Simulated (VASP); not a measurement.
# TiFe (Pm-3m) in VASP: single point with PBEsol

Aim: the single point of TiFe with PBEsol.

Program: VASP 6.6.1. These are calculated values, not measurements. Logs are shortened: lines on timing, memory, paths and dates and some standing lists are left out, and cuts for length are marked.

## (1) The cell of the first run

Symmetry: Pm-3m, No. 221, cubic system. Conventional cell: a = 2.916 Å, b = 2.916 Å, c = 2.916 Å, α = 90.00°, β = 90.00°, γ = 90.00°. Fe (site symmetry m-3m) has 8 Ti at 2.53 Å and 6 Fe at 2.92 Å within 3.3 Å. Ti (site symmetry m-3m) has 8 Fe at 2.53 Å and 6 Ti at 2.92 Å within 3.3 Å.

## (2) Single point, PBEsol

File INCAR:

```
SYSTEM = TiFe
PREC = Accurate
ENCUT = 520
EDIFF = 1E-6
ISMEAR = 0
SIGMA = 0.1
LREAL = .FALSE.
LASPH = .TRUE.
NELM = 100
ALGO = Normal
ISIF = 2
LWAVE = .FALSE.
LCHARG = .TRUE.
GGA = PS
LELF = .TRUE.
LVHAR = .TRUE.
NBANDS = 17
```

File KPOINTS:

```
regular mesh
0
G
  18 18 18
  0 0 0
```

File POSCAR:

```
TiFe
1.0
    2.9164013032      0.0000000000      0.0000000000
    0.0000000000      2.9164013032      0.0000000000
    0.0000000000      0.0000000000      2.9164013032
Fe Ti
1 1
Direct
    0.0000000000      0.0000000000      0.0000000000
    0.5000000000      0.5000000000      0.5000000000
```

Potentials or basis: VASP PAW PBE potentials, release 64 (Fe, Ti_sv).

The run is started by

```bash
cat potpaw_PBE.64/Fe/POTCAR potpaw_PBE.64/Ti_sv/POTCAR > POTCAR
mpirun -np 1 vasp_std > vasp.out
```

OUTCAR:

```text
SYSTEM = TiFe
   PREC = Accurate
   ENCUT = 520
   EDIFF = 1E-6
   ISMEAR = 0
   LREAL = .FALSE.
   LASPH = .TRUE.
   NELM = 100
   ISIF = 2
   GGA = PS

 ion  position               nearest neighbor table
   1  0.000  0.000  0.000-   2 2.53   2 2.53   2 2.53   2 2.53   2 2.53   2 2.53   2 2.53   2 2.53

   2  0.500  0.500  0.500-   1 2.53   1 2.53   1 2.53   1 2.53   1 2.53   1 2.53   1 2.53   1 2.53

  LATTYP: Found a simple cubic cell.
 ALAT       =     2.9164013032

  Lattice vectors:

 A1 = (   2.9164013032,   0.0000000000,   0.0000000000)
 A2 = (   0.0000000000,   2.9164013032,   0.0000000000)
 A3 = (   0.0000000000,   0.0000000000,   2.9164013032)

Analysis of symmetry for initial positions (statically):
=====================================================================
 Subroutine PRICEL returns:
 Original cell was already a primitive cell.

 Routine SETGRP: Setting up the symmetry group for a
 simple cubic supercell.

 Subroutine GETGRP returns: Found 48 space group operations
 (whereof 48 operations were pure point group operations)
 out of a pool of 48 trial point group operations.

The static configuration has the point symmetry O_h .

Analysis of symmetry for dynamics (positions and initial velocities):
=====================================================================
 Subroutine PRICEL returns:
 Original cell was already a primitive cell.

 Routine SETGRP: Setting up the symmetry group for a
 simple cubic supercell.

 Subroutine GETGRP returns: Found 48 space group operations
 (whereof 48 operations were pure point group operations)
 out of a pool of 48 trial point group operations.

The dynamic configuration has the point symmetry O_h .

 Subroutine INISYM returns: Found 48 space group operations
 (whereof 48 operations are pure point group operations),
 and found     1 'primitive' translations

----------------------------------------------------------------------------------------

                                     Primitive cell

  volume of cell :      24.8051

  direct lattice vectors                    reciprocal lattice vectors
     2.916401303  0.000000000  0.000000000     0.342888339  0.000000000  0.000000000
     0.000000000  2.916401303  0.000000000     0.000000000  0.342888339  0.000000000
     0.000000000  0.000000000  2.916401303     0.000000000  0.000000000  0.342888339

  length of vectors
[... 80 lines left out ...]
   ENCUT  =  520.0 eV  38.22 Ry    6.18 a.u.   5.42  5.42  5.42*2*pi/ulx,y,z
   NELM   =    100;   NELMIN=  2; NELMDL= -5     # of ELM steps
   EDIFF  = 0.1E-05   stopping-criterion for ELM
   LREAL  =      F    real-space projection
   EDIFFG = 0.1E-04   stopping-criterion for IOM
   NSW    =      0    number of steps for IOM
   IBRION =     -1    ionic relax: 0-MD 1-quasi-New 2-CG
   NFREE  =      0    steps in history (QN), initial steepest desc. (CG)
   ISIF   =      2    stress and relaxation
   ISYM   =      2    0-nonsym 1-usesym 2-fastsym
   POTIM  = 0.5000    time-step for ionic-motion
   TEBEG  =    0.0;   TEEND  =   0.0 temperature during run
   PSTRESS=    0.0 pullay stress
   NELECT =      20.0000    total number of electrons
   NUPDOWN=      -1.0000    fix difference up-down
   EMIN   =  10.00;   EMAX   =-10.00  energy-range for DOS
   EFERMI =   0.00;   METHOD = LEGACY
   ISMEAR =     0;   SIGMA  =   0.10  broadening in eV -4-tet -1-fermi 0-gaus
   EFERMI_NEDOS =   21; number of points for ismear=-14 and -15
   IALGO  =     38    algorithm
   IMIX   =      4    mixing-type and parameters
     AMIX     =   0.40;   BMIX     =  1.00
     AMIX_MAG =   1.60;   BMIX_MAG =  1.00
  volume/ion in A,a.u.               =      12.40        83.70
  Fermi-wavevector in a.u.,A,eV,Ry     =   1.523717  2.879407 31.588815  2.321712
  Thomas-Fermi vector in A             =   2.632122
   LORBIT       =      0    0 simple, 1 ext, 2 COOP (PROOUT), +10 PAW based schemes
   GGA     = PS    functional components
   LHFCALC =     F    Hartree Fock is set to
   AEXX    =    0.0000 exact exchange contribution
   IVDW    =     0    specifies the selected vdW correction
   LEPSILON=     F    determine dielectric tensor
   LRPA    =     F    only Hartree local field effects (RPA)
 non-spin polarized calculation
 Gauss-broadening in eV      SIGMA  =   0.10
  energy-cutoff  :      520.00
  volume of cell :       24.81
 maximum number of plane-waves:       691
 NGX is ok and might be reduce to    24
   NGX = 11   NGY = 11   NGZ = 11

 number of electron      20.0000002 magnetization

 Free energy of the ion-electron system (eV)
  ---------------------------------------------------
  ext. energy  EPLUGINS =         0.00000000
  ---------------------------------------------------
  free energy    TOTEN  =       -18.22212421 eV

  energy without entropy =      -18.21935183  energy(sigma->0) =      -18.22073802

 E-fermi :   8.7314     XC(G=0): -13.1168

 val. band max:        8.7032550603   @ k =   0.4444   0.3889   0.0000
 cond. band min:       8.7392037473   @ k =   0.4444   0.4444   0.1111
 fundamental gap:      0.0359486870
 Fermi energy:         8.7314259987

 k-point     1 :       0.0000    0.0000    0.0000
  band No.  band energies     occupation
      1     -47.8351      2.00000
      2     -24.0040      2.00000
      3     -24.0040      2.00000
      4     -24.0040      2.00000
      5       1.1476      2.00000
      6       4.7960      2.00000
[... 457 lines left out ...]
      4     -23.9806      2.00000
      5       3.4451      2.00000
      6       5.6141      2.00000
[... 9 lines left out ...]
     16      14.1918      0.00000
     17      21.2365      0.00000

 [... further k-points ...]

------------------------ aborting loop because EDIFF is reached ----------------------------------------

  FORCE on cell =-STRESS in cart. coord.  units (eV):
  Direction    XX          YY          ZZ          XY          YZ          ZX
  --------------------------------------------------------------------------------------
  -------------------------------------------------------------------------------------
  Total       -0.0787620     -0.0787620     -0.0787620      0.0000000      0.0000000      0.0000000
  in kB       -5.0872783     -5.0872783     -5.0872783      0.0000000      0.0000000      0.0000000
  external PRESSURE =      -5.0872783 kB  Pullay stress =       0.0000000 kB

 VOLUME and BASIS-vectors are now :
 -----------------------------------------------------------------------------
  energy-cutoff  :      520.00
  volume of cell :       24.81
      direct lattice vectors                 reciprocal lattice vectors
     2.916401303  0.000000000  0.000000000     0.342888339  0.000000000  0.000000000
     0.000000000  2.916401303  0.000000000     0.000000000  0.342888339  0.000000000
     0.000000000  0.000000000  2.916401303     0.000000000  0.000000000  0.342888339

 POSITION                                       TOTAL-FORCE (eV/Angst)
 -----------------------------------------------------------------------------------
      0.00000      0.00000      0.00000         0.000000      0.000000      0.000000
      1.45820      1.45820      1.45820         0.000000      0.000000      0.000000
 -----------------------------------------------------------------------------------
    total drift:                                0.000000      0.000000     -0.000000

  FREE ENERGIE OF THE ION-ELECTRON SYSTEM (eV)
  ---------------------------------------------------
  free  energy   TOTEN  =       -18.2221242143 eV

  energy  without entropy=      -18.2193518292  energy(sigma->0) =      -18.22073802
```

OSZICAR:

```text
N       E                     dE             d eps       ncg     rms          rms(c)
DAV:   1     0.159268886384E+03    0.15927E+03   -0.10488E+04  7688   0.154E+03
DAV:   2    -0.738430479200E+01   -0.16665E+03   -0.16063E+03  7765   0.354E+02
DAV:   3    -0.203747831086E+02   -0.12990E+02   -0.12808E+02 11729   0.945E+01
DAV:   4    -0.209145750617E+02   -0.53979E+00   -0.53796E+00  9228   0.151E+01
DAV:   5    -0.209319499857E+02   -0.17375E-01   -0.17371E-01  9879   0.276E+00    0.170E+01
DAV:   6    -0.207721454937E+02    0.15980E+00   -0.25042E+01  7780   0.632E+01    0.160E+01
DAV:   7    -0.192651081705E+02    0.15070E+01   -0.23642E+01  9954   0.499E+01    0.132E+01
DAV:   8    -0.182438554176E+02    0.10213E+01   -0.43159E+00 10565   0.212E+01    0.283E+00
DAV:   9    -0.182194270134E+02    0.24428E-01   -0.11701E-01  8442   0.355E+00    0.187E+00
DAV:  10    -0.182235935652E+02   -0.41666E-02   -0.80829E-02  9460   0.303E+00    0.374E-01
DAV:  11    -0.182223161942E+02    0.12774E-02   -0.68948E-03  9150   0.912E-01    0.165E-01
DAV:  12    -0.182222959292E+02    0.20265E-04   -0.47224E-04  8723   0.206E-01    0.113E-01
DAV:  13    -0.182221254316E+02    0.17050E-03   -0.31758E-04  8497   0.176E-01    0.230E-02
DAV:  14    -0.182221238188E+02    0.16127E-05   -0.18896E-05  8368   0.393E-02    0.905E-03
DAV:  15    -0.182221242143E+02   -0.39548E-06   -0.10735E-06  4610   0.142E-02
   1 F= -.18222124E+02 E0= -.18220738E+02  d E =-.277239E-02
```

Wall time 80 s (1 thread of Intel Xeon Platinum 8375C at 2.90GHz (Ice Lake), shared host); peak memory 0.22 GiB.

What came out:

```
Free energy            : -18.2221 eV
Pressure               : -0.5 GPa
Band gap on the k mesh : zero (bands 10 and 11 overlap by 1.01 eV)
```

Caveat: the PAW data sets were made with another functional, which shifts forces and pressure a little; the run has no spin polarisation.
